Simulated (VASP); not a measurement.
Li$_{2}$O (antifluorite):

```xyz
3
Lattice="0.0000 2.3100 2.3100 2.3100 0.0000 2.3100 2.3100 2.3100 0.0000" Properties=species:S:1:pos:R:3 pbc="T T T"
Li     1.1550     1.1550     1.1550
Li     3.4650     3.4650     3.4650
O      0.0000     0.0000     0.0000
```

The lowest empty band near Γ, direction [100], from mBJ (TB09) with spin-orbit coupling in VASP (PAW); its two spin partners are averaged. The gap over the points computed is 7.53 eV, and the next band on that side lies 7.18 eV away at the edge.

Numerical set-up: 520 eV cut-off, 9×9×9 Γ-centred mesh, Gaussian smearing of 0.050 eV, potentials Li_sv O.

```tsv
distance from the edge in k (1/Å)	distance in energy (meV)
0.025	3.0
0.035	5.8
0.050	11.9
0.070	23.3
```

Problem. Fit E(1 + αE) = ħ²k²/2m* (ħ²/2m0 = 3.810 eV Å²) and predict the row at 0.095 1/Å.

Solution. The rows don't resolve α, so a parabola serves: the electron mass is m* = 0.801 m0, and so 42.9 meV. The run gave 42.8 meV, -0.1 meV from the fit.

Left out are points under 3 meV from the edge, since the levels carry 0.1 meV, and points farther than half the way to the next band.

The compound is Li2O in the antifluorite structure. The cell was not relaxed at this level.
